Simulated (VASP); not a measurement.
All values below come from PBE GGA, VASP's PBE PAW potentials (set 64) (plane waves; VASP).

A VASP calculation is set up with these files.

File KPOINTS:
```
Automatic mesh
0
gamma
  14 14 14
```

### POSCAR
```
VN
1.0
  0.0000000000   2.0700000000   2.0700000000
  2.0700000000   0.0000000000   2.0700000000
  2.0700000000   2.0700000000   0.0000000000
V N
1 1
Cart
  0.0000000000   0.0000000000   0.0000000000
  2.0700000000   2.0700000000   2.0700000000
```

### INCAR
```
SYSTEM = VN
PREC = Accurate
ENCUT = 520
EDIFF = 1E-6
NELM = 100
ALGO = Normal
LREAL = .FALSE.
LASPH = .TRUE.
ISMEAR = 1
SIGMA = 0.1
GGA = PE
LMAXMIX = 4
LWAVE = .FALSE.
LCHARG = .FALSE.
ISIF = 2
AMIX = 0.05
BMIX = 0.0001
IMIX = 1
```

POTCAR, in this order: V_sv N (PBE.64 set). Program: vasp_std.

The resulting files:

OUTCAR:
```
 ion  position               nearest neighbor table
   1  0.000  0.000  0.000-   2 2.07   2 2.07   2 2.07   2 2.07   2 2.07   2 2.07
   2  0.500  0.500  0.500-   1 2.07   1 2.07   1 2.07   1 2.07   1 2.07   1 2.07
  LATTYP: Found a face centered cubic cell.
 ALAT       =     4.1400000000
 Subroutine PRICEL returns:
 Original cell was already a primitive cell.
 Subroutine GETGRP returns: Found 48 space group operations
The static configuration has the point symmetry O_h .
The dynamic configuration has the point symmetry O_h .
 Subroutine INISYM returns: Found 48 space group operations
 Subroutine IBZKPT returns following result:
 Found    104 irreducible k-points:

 Following reciprocal coordinates:
            Coordinates               Weight
  0.000000  0.000000  0.000000      1.000000
  0.071429  0.000000  0.000000      8.000000
  0.142857  0.000000  0.000000      8.000000
  0.214286  0.000000  0.000000      8.000000
  0.285714  0.000000  0.000000      8.000000
  0.357143  0.000000  0.000000      8.000000
  0.428571  0.000000  0.000000      8.000000
  0.500000  0.000000  0.000000      4.000000
  0.071429  0.071429  0.000000      6.000000
  0.142857  0.071429  0.000000     24.000000
  0.214286  0.071429  0.000000     24.000000
  0.285714  0.071429  0.000000     24.000000
  0.357143  0.071429  0.000000     24.000000
  0.428571  0.071429  0.000000     24.000000
  0.500000  0.071429  0.000000     24.000000
 -0.428571  0.071429  0.000000     24.000000
 -0.357143  0.071429  0.000000     24.000000
 -0.285714  0.071429  0.000000     24.000000
 -0.214286  0.071429  0.000000     24.000000
 -0.142857  0.071429  0.000000     24.000000
 -0.071429  0.071429  0.000000     12.000000
  0.142857  0.142857  0.000000      6.000000
  0.214286  0.142857  0.000000     24.000000
  0.285714  0.142857  0.000000     24.000000
  0.357143  0.142857  0.000000     24.000000
  0.428571  0.142857  0.000000     24.000000
  0.500000  0.142857  0.000000     24.000000
 -0.428571  0.142857  0.000000     24.000000
 -0.357143  0.142857  0.000000     24.000000
 -0.285714  0.142857  0.000000     24.000000
 -0.214286  0.142857  0.000000     24.000000
 -0.142857  0.142857  0.000000     12.000000
  0.214286  0.214286  0.000000      6.000000
  0.285714  0.214286  0.000000     24.000000
  0.357143  0.214286  0.000000     24.000000
  0.428571  0.214286  0.000000     24.000000
  0.500000  0.214286  0.000000     24.000000
 -0.428571  0.214286  0.000000     24.000000
 -0.357143  0.214286  0.000000     24.000000
 -0.285714  0.214286  0.000000     24.000000
   k-points           NKPTS =    104   k-points in BZ     NKDIM =    104   number of bands    NBANDS=     13
   number of dos      NEDOS =    301   number of ions     NIONS =      2
   total plane-waves  NPLWV =  13824
   dimension x,y,z NGX =    24 NGY =   24 NGZ =   24
   dimension x,y,z NGXF=    48 NGYF=   48 NGZF=   48
   ions per type =               1   1
   PREC   = accura    normal or accurate (medium, high low for compatibility)
   ISTART =      0    job   : 0-new  1-cont  2-samecut
   ICHARG =      2    charge: 1-file 2-atom 10-const
   ISPIN  =      1    spin polarized calculation?
   LNONCOLLINEAR =      F non collinear calculations
   LSORBIT =      F    spin-orbit coupling
   INIWAV =      1    electr: 0-lowe 1-rand  2-diag
   ENCUT  =  520.0 eV  38.22 Ry    6.18 a.u.   5.44  5.44  5.44*2*pi/ulx,y,z
   NELM   =    100;   NELMIN=  2; NELMDL= -5     # of ELM steps
   EDIFF  = 0.1E-05   stopping-criterion for ELM
   LREAL  =      F    real-space projection
   NLSPLINE    = F    spline interpolate recip. space projectors
   LMAXMIX     =    4 max onsite mixed and CHGCAR
...
```

OSZICAR:
```
       N       E                     dE             d eps       ncg     rms          rms(c)
DAV:   1     0.146457401121E+03    0.14646E+03   -0.10026E+04  2704   0.157E+03
DAV:   2    -0.168613549133E+02   -0.16332E+03   -0.15830E+03  2904   0.425E+02
DAV:   3    -0.245499961613E+02   -0.76886E+01   -0.75824E+01  2982   0.937E+01
DAV:   4    -0.246626279029E+02   -0.11263E+00   -0.11249E+00  3039   0.112E+01
DAV:   5    -0.246638191431E+02   -0.11912E-02   -0.11912E-02  3089   0.110E+00    0.292E+01
DAV:   6    -0.228344024081E+02    0.18294E+01   -0.65009E-01  3798   0.103E+01    0.257E+01
DAV:   7    -0.215766677039E+02    0.12577E+01   -0.50123E-01  3862   0.870E+00    0.226E+01
DAV:   8    -0.207402200555E+02    0.83645E+00   -0.33100E-01  3765   0.706E+00    0.200E+01
DAV:   9    -0.201980718659E+02    0.54215E+00   -0.21100E-01  3680   0.568E+00    0.178E+01
DAV:  10    -0.198541967429E+02    0.34388E+00   -0.13826E-01  3692   0.456E+00    0.159E+01
DAV:  11    -0.196407927457E+02    0.21340E+00   -0.85138E-02  3685   0.359E+00    0.144E+01
DAV:  12    -0.195109442330E+02    0.12985E+00   -0.52008E-02  3636   0.281E+00    0.131E+01
DAV:  13    -0.194329642933E+02    0.77980E-01   -0.30587E-02  3630   0.217E+00    0.119E+01
DAV:  14    -0.193862071236E+02    0.46757E-01   -0.17779E-02  3654   0.165E+00    0.110E+01
DAV:  15    -0.193579422265E+02    0.28265E-01   -0.10111E-02  3559   0.126E+00    0.102E+01
DAV:  16    -0.193405843605E+02    0.17358E-01   -0.58904E-03  3645   0.950E-01    0.949E+00
DAV:  17    -0.193296549911E+02    0.10929E-01   -0.32084E-03  3552   0.712E-01    0.887E+00
DAV:  18    -0.193225178372E+02    0.71372E-02   -0.18139E-03  3622   0.533E-01    0.831E+00
DAV:  19    -0.193176305556E+02    0.48873E-02   -0.99753E-04  3340   0.397E-01    0.781E+00
DAV:  20    -0.193141017181E+02    0.35288E-02   -0.56679E-04  3116   0.297E-01    0.735E+00
DAV:  21    -0.193114191358E+02    0.26826E-02   -0.32356E-04  2914   0.223E-01    0.694E+00
DAV:  22    -0.193092868917E+02    0.21322E-02   -0.19336E-04  2872   0.169E-01    0.655E+00
DAV:  23    -0.193075315850E+02    0.17553E-02   -0.12021E-04  2814   0.131E-01    0.619E+00
DAV:  24    -0.193060490889E+02    0.14825E-02   -0.81042E-05  2834   0.105E-01    0.586E+00
DAV:  25    -0.193047748183E+02    0.12743E-02   -0.58939E-05  2794   0.889E-02    0.554E+00
DAV:  26    -0.193036667999E+02    0.11080E-02   -0.46160E-05  2799   0.784E-02    0.525E+00
DAV:  27    -0.193026961720E+02    0.97063E-03   -0.38083E-05  2779   0.714E-02    0.498E+00
DAV:  28    -0.193018419070E+02    0.85426E-03   -0.32553E-05  2799   0.666E-02    0.472E+00
DAV:  29    -0.193010878456E+02    0.75406E-03   -0.28265E-05  2789   0.624E-02    0.447E+00
DAV:  30    -0.193004209966E+02    0.66685E-03   -0.24816E-05  2814   0.588E-02    0.424E+00
DAV:  31    -0.192998305765E+02    0.59042E-03   -0.21928E-05  2804   0.556E-02    0.402E+00
DAV:  32    -0.192993074437E+02    0.52313E-03   -0.19447E-05  2819   0.528E-02    0.381E+00
DAV:  33    -0.192988437099E+02    0.46373E-03   -0.17266E-05  2814   0.502E-02    0.362E+00
DAV:  34    -0.192984325125E+02    0.41120E-03   -0.15343E-05  2834   0.477E-02    0.343E+00
DAV:  35    -0.192980678373E+02    0.36468E-03   -0.13633E-05  2819   0.453E-02    0.326E+00
DAV:  36    -0.192977443940E+02    0.32344E-03   -0.12118E-05  2849   0.430E-02    0.309E+00
DAV:  37    -0.192974575085E+02    0.28689E-03   -0.10767E-05  2809   0.409E-02    0.293E+00
DAV:  38    -0.192972030514E+02    0.25446E-03   -0.95715E-06  2814   0.388E-02    0.278E+00
DAV:  39    -0.192969773685E+02    0.22568E-03   -0.85070E-06  2779   0.369E-02    0.264E+00
DAV:  40    -0.192967772183E+02    0.20015E-03   -0.75638E-06  2769   0.350E-02    0.251E+00
DAV:  41    -0.192965997310E+02    0.17749E-03   -0.67263E-06  2749   0.332E-02    0.238E+00
DAV:  42    -0.192964423574E+02    0.15737E-03   -0.59838E-06  2739   0.316E-02    0.226E+00
DAV:  43    -0.192963028370E+02    0.13952E-03   -0.53251E-06  2709   0.300E-02    0.214E+00
DAV:  44    -0.192961791664E+02    0.12367E-03   -0.47407E-06  2719   0.284E-02    0.203E+00
DAV:  45    -0.192960695630E+02    0.10960E-03   -0.42243E-06  2699   0.270E-02    0.193E+00
DAV:  46    -0.192959724465E+02    0.97117E-04   -0.37561E-06  2604   0.256E-02    0.183E+00
DAV:  47    -0.192958864132E+02    0.86033E-04   -0.33650E-06  2494   0.243E-02    0.174E+00
DAV:  48    -0.192958102154E+02    0.76198E-04   -0.30027E-06  2504   0.231E-02    0.165E+00
DAV:  49    -0.192957427429E+02    0.67473E-04   -0.26273E-06  2113   0.219E-02    0.157E+00
DAV:  50    -0.192956830058E+02    0.59737E-04   -0.24350E-06  1909   0.215E-02    0.149E+00
DAV:  51    -0.192956301430E+02    0.52863E-04   -0.23981E-06  1779   0.213E-02    0.142E+00
DAV:  52    -0.192955833785E+02    0.46765E-04   -0.19697E-06  1533   0.198E-02    0.134E+00
DAV:  53    -0.192955420265E+02    0.41352E-04   -0.18682E-06  1406   0.195E-02    0.128E+00
DAV:  54    -0.192955054886E+02    0.36538E-04   -0.15724E-06  1387   0.181E-02    0.121E+00
DAV:  55    -0.192954732063E+02    0.32282E-04   -0.13913E-06  1372   0.171E-02    0.115E+00
DAV:  56    -0.192954446943E+02    0.28512E-04   -0.12249E-06  1357   0.161E-02    0.109E+00
DAV:  57    -0.192954195260E+02    0.25168E-04   -0.11176E-06  1362   0.154E-02    0.104E+00
DAV:  58    -0.192953973188E+02    0.22207E-04   -0.99523E-07  1367   0.147E-02    0.986E-01
DAV:  59    -0.192953777333E+02    0.19585E-04   -0.91502E-07  1362   0.141E-02    0.936E-01
DAV:  60    -0.192953604739E+02    0.17259E-04   -0.81385E-07  1362   0.134E-02    0.889E-01
DAV:  61    -0.192953452725E+02    0.15201E-04   -0.74726E-07  1367   0.128E-02    0.845E-01
DAV:  62    -0.192953318926E+02    0.13380E-04   -0.66402E-07  1352   0.122E-02    0.802E-01
DAV:  63    -0.192953201247E+02    0.11768E-04   -0.60745E-07  1352   0.116E-02    0.762E-01
DAV:  64    -0.192953097837E+02    0.10341E-04   -0.53953E-07  1352   0.110E-02    0.724E-01
DAV:  65    -0.192953007043E+02    0.90793E-05   -0.49187E-07  1352   0.105E-02    0.687E-01
DAV:  66    -0.192952927393E+02    0.79650E-05   -0.43675E-07  1352   0.997E-03    0.653E-01
DAV:  67    -0.192952857586E+02    0.69807E-05   -0.39709E-07  1352   0.950E-03    0.620E-01
DAV:  68    -0.192952796480E+02    0.61106E-05   -0.35266E-07  1352   0.899E-03    0.589E-01
DAV:  69    -0.192952743067E+02    0.53413E-05   -0.32003E-07  1352   0.856E-03    0.560E-01
DAV:  70    -0.192952696413E+02    0.46654E-05   -0.28437E-07  1352   0.810E-03    0.531E-01
DAV:  71    -0.192952655719E+02    0.40695E-05   -0.25771E-07  1352   0.771E-03    0.505E-01
DAV:  72    -0.192952620315E+02    0.35404E-05   -0.22916E-07  1352   0.730E-03    0.480E-01
DAV:  73    -0.192952589530E+02    0.30785E-05   -0.20748E-07  1352   0.694E-03    0.456E-01
DAV:  74    -0.192952562838E+02    0.26692E-05   -0.18463E-07  1352   0.657E-03    0.433E-01
DAV:  75    -0.192952539710E+02    0.23129E-05   -0.16702E-07  1352   0.624E-03    0.411E-01
DAV:  76    -0.192952519744E+02    0.19965E-05   -0.14874E-07  1352   0.591E-03    0.391E-01
DAV:  77    -0.192952502545E+02    0.17200E-05   -0.13447E-07  1352   0.561E-03    0.371E-01
DAV:  78    -0.192952487777E+02    0.14768E-05   -0.11982E-07  1352   0.531E-03    0.352E-01
DAV:  79    -0.192952475143E+02    0.12635E-05   -0.10825E-07  1352   0.504E-03    0.335E-01
DAV:  80    -0.192952464349E+02    0.10794E-05   -0.96515E-08  1352   0.478E-03    0.318E-01
DAV:  81    -0.192952455206E+02    0.91432E-06   -0.87154E-08  1352   0.453E-03
   1 F= -.19295246E+02 E0= -.19295277E+02  d E =0.945966E-04
```

OUTCAR:
```
------------------------ aborting loop because EDIFF is reached ----------------------------------------
  FORCE on cell =-STRESS in cart. coord.  units (eV):
  Direction    XX          YY          ZZ          XY          YZ          ZX
  --------------------------------------------------------------------------------------
  Total       -0.4189575     -0.4189575     -0.4189575      0.0000000      0.0000000      0.0000000
  in kB      -37.8389894    -37.8389894    -37.8389894      0.0000000      0.0000000      0.0000000
  external PRESSURE =     -37.8389894 kB  Pullay stress =       0.0000000 kB
  volume of cell :       17.74
      direct lattice vectors                 reciprocal lattice vectors
     0.000000000  2.070000000  2.070000000    -0.241545894  0.241545894  0.241545894
     2.070000000  0.000000000  2.070000000     0.241545894 -0.241545894  0.241545894
     2.070000000  2.070000000  0.000000000     0.241545894  0.241545894 -0.241545894
  FREE ENERGIE OF THE ION-ELECTRON SYSTEM (eV)
  ---------------------------------------------------
  free  energy   TOTEN  =       -19.2952455206 eV

  energy  without entropy=      -19.2953401172  energy(sigma->0) =      -19.29527705
```
(Selected blocks of OUTCAR.)

The compound is VN in the rock salt structure, which distorts at low temperature. The cell was not relaxed at this level. The run is one of a series of settings (AMIX = 0.05, BMIX = 0.0001, IMIX = 1 against the base run), some of them coarse on purpose. The run is not spin-polarised, so no magnetic state was tried. VASP warned that the highest band is occupied, so more bands are needed.
